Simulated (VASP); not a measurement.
Computed with PBE GGA, VASP's PBE PAW potentials (set 64) (plane waves; VASP).

Input for VASP

**KPOINTS**
```
Automatic mesh
0
Gamma
6 6 6
0 0 0
```

### INCAR
```
SYSTEM = CsI
PREC = Accurate; ENCUT = 480; LREAL = F
LASPH = T
EDIFF = 1E-7; NELM = 100; ALGO = Normal
LMAXMIX = 4
ISMEAR = 0; SIGMA = 0.05
GGA = PE
ISIF = 2
LWAVE = F; LCHARG = F
```

File POSCAR:
```
CsI
1
    4.6687845990     0.0000000000     0.0000000000
    0.0000000000     4.6687845990     0.0000000000
    0.0000000000     0.0000000000     4.6687845990
Cs I
1 1
Direct
  0.0000000000  -0.0107094253   0.0000000000
  0.5000000000   0.5000000000   0.5000000000
```

POTCAR, in this order: Cs_sv I (PBE.64 set). Program: vasp_std.

The run wrote:

File OUTCAR:
```
 ion  position               nearest neighbor table
   1  0.000  0.989  0.000-
   2  0.500  0.500  0.500-
  LATTYP: Found a simple cubic cell.
 ALAT       =     4.6687845990
 Subroutine PRICEL returns:
 Original cell was already a primitive cell.
 Subroutine GETGRP returns: Found  8 space group operations
The static configuration has the point symmetry C_4v.
The dynamic configuration has the point symmetry C_4v.
 Subroutine INISYM returns: Found  8 space group operations
 Subroutine IBZKPT returns following result:
 Found     40 irreducible k-points:

 Following reciprocal coordinates:
            Coordinates               Weight
  0.000000  0.000000  0.000000      1.000000
  0.166667  0.000000  0.000000      4.000000
  0.000000  0.166667  0.000000      2.000000
  0.333333  0.000000  0.000000      4.000000
  0.000000  0.333333  0.000000      2.000000
  0.500000  0.000000  0.000000      2.000000
  0.000000  0.500000  0.000000      1.000000
  0.166667  0.166667  0.000000      8.000000
  0.166667  0.000000  0.166667      4.000000
  0.333333  0.166667  0.000000      8.000000
  0.000000  0.333333  0.166667      8.000000
  0.166667  0.000000  0.333333      8.000000
  0.500000  0.166667  0.000000      4.000000
  0.000000  0.500000  0.166667      4.000000
  0.166667  0.000000  0.500000      4.000000
  0.333333  0.333333  0.000000      8.000000
  0.333333  0.000000  0.333333      4.000000
  0.500000  0.333333  0.000000      4.000000
  0.000000  0.500000  0.333333      4.000000
  0.333333  0.000000  0.500000      4.000000
  0.500000  0.500000  0.000000      2.000000
  0.500000  0.000000  0.500000      1.000000
  0.166667  0.166667  0.166667      8.000000
  0.333333  0.166667  0.166667     16.000000
...
```

File OSZICAR:
```
       N       E                     dE             d eps       ncg     rms          rms(c)
DAV:   1     0.920716135870E+02    0.92072E+02   -0.59206E+03   960   0.102E+03
DAV:   2     0.208882833698E+01   -0.89983E+02   -0.84381E+02  1468   0.160E+02
DAV:   3    -0.548724899078E+01   -0.75761E+01   -0.75573E+01  1216   0.540E+01
DAV:   4    -0.559534847317E+01   -0.10810E+00   -0.10808E+00  1172   0.808E+00
DAV:   5    -0.559665681051E+01   -0.13083E-02   -0.13083E-02  1240   0.919E-01    0.156E+00
DAV:   6    -0.546594685947E+01    0.13071E+00   -0.17579E-01  1064   0.192E+00    0.119E+00
DAV:   7    -0.543793813925E+01    0.28009E-01   -0.14859E-01  1132   0.183E+00    0.606E-01
DAV:   8    -0.544169583245E+01   -0.37577E-02   -0.10942E-02  1072   0.669E-01    0.721E-02
DAV:   9    -0.544213669079E+01   -0.44086E-03   -0.12142E-03  1164   0.220E-01    0.790E-02
DAV:  10    -0.544221848330E+01   -0.81793E-04   -0.11508E-04  1096   0.801E-02    0.127E-02
DAV:  11    -0.544221634035E+01    0.21429E-05   -0.30928E-05  1180   0.277E-02    0.536E-03
DAV:  12    -0.544221716636E+01   -0.82601E-06   -0.37899E-06  1120   0.139E-02    0.210E-03
DAV:  13    -0.544221722187E+01   -0.55514E-07   -0.91895E-08   908   0.230E-03
   1 F= -.54422172E+01 E0= -.54422172E+01  d E =-.672127E-16
```

**OUTCAR**
```
------------------------ aborting loop because EDIFF is reached ----------------------------------------
  FORCE on cell =-STRESS in cart. coord.  units (eV):
  Direction    XX          YY          ZZ          XY          YZ          ZX
  --------------------------------------------------------------------------------------
  Total        0.0104393      0.0092607      0.0104393     -0.0000000      0.0000000      0.0000000
  in kB        0.1643510      0.1457957      0.1643510     -0.0000000      0.0000000      0.0000000
  external PRESSURE =       0.1581659 kB  Pullay stress =       0.0000000 kB
  volume of cell :      101.77
      direct lattice vectors                 reciprocal lattice vectors
     4.668784599  0.000000000  0.000000000     0.214188506  0.000000000  0.000000000
     0.000000000  4.668784599  0.000000000     0.000000000  0.214188506  0.000000000
     0.000000000  0.000000000  4.668784599     0.000000000  0.000000000  0.214188506
 POSITION                                       TOTAL-FORCE (eV/Angst)
 -----------------------------------------------------------------------------------
      0.00000      4.61878      0.00000        -0.000000      0.026107      0.000000
      2.33439      2.33439      2.33439         0.000000     -0.026107     -0.000000
 -----------------------------------------------------------------------------------
    total drift:                               -0.000000     -0.000039      0.000000
  FREE ENERGIE OF THE ION-ELECTRON SYSTEM (eV)
  ---------------------------------------------------
  free  energy   TOTEN  =        -5.4422172219 eV

  energy  without entropy=       -5.4422172219  energy(sigma->0) =       -5.44221722
```
(Selected blocks of OUTCAR.)

OUTCAR:
```
 val. band max:        0.4349534041   @ k =   0.5000   0.0000   0.5000

 cond. band min:       4.1065182005   @ k =   0.0000   0.0000   0.0000


 Fermi energy:         0.7056021393

 k-point     1 :       0.0000    0.0000    0.0000
  band No.  band energies     occupation
      1     -20.0449      2.00000
      2     -10.1250      2.00000
      3      -6.7538      2.00000
      4      -6.7538      2.00000
      5      -6.7536      2.00000
      6       0.3378      2.00000
      7       0.3386      2.00000
      8       0.3386      2.00000
      9       4.1065      0.00000
     10       4.7056      0.00000
     11       4.7099      0.00000
     12       8.0509      0.00000

 k-point     2 :       0.1667    0.0000    0.0000
  band No.  band energies     occupation
      1     -20.0404      2.00000
      2     -10.1247      2.00000
      3      -6.7898      2.00000
      4      -6.7418      2.00000
      5      -6.7416      2.00000
      6      -0.0771      2.00000
      7       0.3111      2.00000
      8       0.3111      2.00000
      9       4.6579      0.00000
     10       4.8646      0.00000
     11       5.2378      0.00000
     12       7.9720      0.00000

 k-point     3 :       0.0000    0.1667    0.0000
  band No.  band energies     occupation
      1     -20.0404      2.00000
      2     -10.1246      2.00000
      3      -6.7896      2.00000
      4      -6.7418      2.00000
      5      -6.7418      2.00000
      6      -0.0775      2.00000
      7       0.3113      2.00000
      8       0.3113      2.00000
      9       4.6572      0.00000
     10       4.8621      0.00000
     11       5.2420      0.00000
     12       7.9748      0.00000

 k-point     4 :       0.3333    0.0000    0.0000
  band No.  band energies     occupation
      1     -20.0313      2.00000
      2     -10.1256      2.00000
      3      -6.8533      2.00000
      4      -6.7177      2.00000
      5      -6.7176      2.00000
      6      -0.7096      2.00000
...
```

Unless said otherwise, spin-orbit coupling is left out, though it shifts the bands of the heavy elements here.

The compound is CsI in the CsCl type structure. This cell was strained or had an atom moved on purpose.
